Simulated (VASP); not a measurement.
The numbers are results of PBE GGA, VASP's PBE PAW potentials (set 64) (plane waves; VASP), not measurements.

VASP input:

### KPOINTS
```
Automatic mesh
0
Gamma
11 7 1
0 0 0
```

### INCAR
```
LDIPOL  =  .True.
LORBIT  =  11   # lm-projected
LREAL  =  .False.
LMAXMIX  =  4
SYSTEM  =  V(211) slab
IDIPOL  =  3
LCHARG  =  .False.
SIGMA  =  0.1
NELMIN  =  4
LASPH  =  .True.
EDIFF  =  1E-6   # SCF stop (eV)
LWAVE  =  .False.
GGA  =  PE   # PBE
ISMEAR  =  1   # Methfessel-Paxton
PREC  =  Normal
DIPOL  =  0.5 0.5 0.5
LVHAR  =  .True.
NELM  =  100   # most electronic steps
ENCUT  =  400   # plane-wave cut-off (eV)
ALGO  =  Normal   # blocked Davidson
```

### POSCAR
```
V(211) slab
2.5932520
  0.9999999641   0.0000000000   0.0000000000
  0.0000000000   1.6329930509   0.0000000000
  0.0000000000   0.0000000000   9.4875751961
V
8
Cart
  0.2644811406   1.2247447882   3.1724982694
  0.6562906398   0.4082482627   3.5749990001
  0.9793728348   1.2247447882   4.0338228472
  0.3177609505   0.4082482627   4.5253567634
  0.6822390136   1.2247447882   4.9622184327
  0.0206271293   0.4082482627   5.4537523489
  0.3437093243   1.2247447882   5.9125761960
  0.7355188235   0.4082482627   6.3150769267
```

POTCAR, in this order: V_sv (PBE.64 set). Program: vasp_std. Read from the step before: WAVECAR.

Problem. Predict the energy per atom (σ→0), band gap (on the k-mesh).

Solution. 
| Property | Value |
|---|---|
| energy per atom (σ→0) | -8.530 eV/atom |
| band gap (on the k-mesh) | none (metal, semimetal or under 0.01 eV) |

File OSZICAR:
```
...
DAV:   1    -0.682378982136E+02   -0.68238E+02   -0.28792E-04  3832   0.977E-02    0.767E-02
DAV:   2    -0.682411689121E+02   -0.32707E-02   -0.19623E-02  3896   0.814E-01    0.619E-01
DAV:   3    -0.682378238399E+02    0.33451E-02   -0.15800E-02  3984   0.716E-01    0.835E-02
DAV:   4    -0.682378391477E+02   -0.15308E-04   -0.51002E-04  3968   0.139E-01    0.110E-02
DAV:   5    -0.682378452880E+02   -0.61402E-05   -0.53332E-05  3624   0.463E-02    0.204E-02
DAV:   6    -0.682378421825E+02    0.31055E-05   -0.18121E-05  3114   0.301E-02    0.333E-03
DAV:   7    -0.682378422876E+02   -0.10508E-06   -0.46205E-07  1920   0.489E-03
   1 F= -.68237842E+02 E0= -.68237807E+02  d E =-.104782E-03
```

The cell is a thin slab with vacuum, built from V (bcc): (211) face. The run is not spin-polarised, so no magnetic state was tried.
